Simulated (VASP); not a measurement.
Given:

```
YP
1.0
    0.00000     2.84070     2.84070
    2.84070     0.00000     2.84070
    2.84070     2.84070     0.00000
Y P
1 1
Direct
  0.00000   0.00000   0.00000
  0.50000   0.50000   0.50000
```

These are PBE GGA, VASP's PBE PAW potentials (set 64) (plane waves; VASP 6.6.1) values and carry that method's errors. Numerical set-up: 400 eV cut-off, KSPACING 0.6 per Å, first-order Methfessel-Paxton smearing of 0.10 eV, potentials Y_sv P.

Gaps are read on the run's mesh, which can miss a band edge.

**Question.** Predict the energy per atom (σ→0), band gap (on the k-mesh) with the smallest direct gap where there is one.

**Answer.** 
```json
{
 "band gap (on the k-mesh)": "none (metal, semimetal or under 0.01 eV)",
 "energy per atom (σ→0)": "-7.546 eV/atom"
}
```

The absolute energy has meaning only against runs of the same code, potentials and settings.

The structure comes from a computed database's YP entry (Fm-3m); how it stands against other phases isn't given here. The cell was not relaxed at this level. The run is one of a series of settings (KGAMMA = .TRUE., KSPACING = 0.6, KPOINTS file removed against the base run), some of them coarse on purpose.
